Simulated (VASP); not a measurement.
BN in VASP 6.6.1, single-point calculation

INCAR

```
MAGMOM = 1.0 1.0 1.0
GGA = PE
ENCUT = 520
ISMEAR = -1
LCHARG = .FALSE.
LWAVE = .FALSE.
IBRION = -1
NSW = 0
EDIFF = 1E-7
LASPH = .TRUE.
PREC = Accurate
NELM = 74
ISPIN = 2
SIGMA = 0.02
NBANDS = 16
LREAL = .FALSE.
ISIF = 2
```

KPOINTS

```
KPOINTS created by Atomic Simulation Environment
0
Gamma
12 12 6
0 0 0
```

POSCAR

```
B  N
 1.0000000000000000
     2.5185104995703020    0.0000000000000000    0.0000000000000000
    -1.2592552497851510    2.1810940723257195    0.0000000000000000
     0.0000000000000000    0.0000000000000000    4.1657371880999996
 B   N
   2   2
Cartesian
  0.0000000000000000  1.4540627148838130  0.0013092728590888
  1.2592552497851510  0.7270313574419065  2.0841778669090889
  0.0000000000000000  1.4540627148838130  1.5608421726784112
  1.2592552497851510  0.7270313574419065  3.6437107667284110
```

The recommended PBE PAW datasets give the neutral cell 16 valence electrons.

Command

```
mpirun -np 1 vasp_std
```

Standard output (part)

```
POSCAR found type information on POSCAR B N
 POSCAR found :  2 types and       4 ions
|     EEEEEEE  RRRRRR   RRRRRR   OOOOOOO  RRRRRR      ###     ###     ###     |
|     E        R     R  R     R  O     O  R     R     ###     ###     ###     |
|     E        R     R  R     R  O     O  R     R     ###     ###     ###     |
|     EEEEE    RRRRRR   RRRRRR   O     O  RRRRRR       #       #       #      |
|     E        R    R   R    R   O     O  R    R      ###     ###     ###     |
|     EEEEEEE  R     R  R     R  OOOOOOO  R     R     ###     ###     ###     |
|     ERROR: You have set 3 value(s) for MAGMOM; however for                  |
|     spin-polarized calculations (ISPIN=2), MAGMOM has to be a list of       |
|     NIONS values. NIONS=4 in your calculation.                              |
|       ---->  I REFUSE TO CONTINUE WITH THIS SICK JOB ... BYE!!! <----       |
```

VASP stopped before the first electronic step.

Q: Why shouldn't this run be trusted?

A: Too few starting moments. VASP stopped before the first electronic step.

The VASP run behind this (4 atoms in its input) lasted 0.9 s of wall time on one MPI rank of Intel Xeon Platinum 8488C. The host was shared with other jobs.
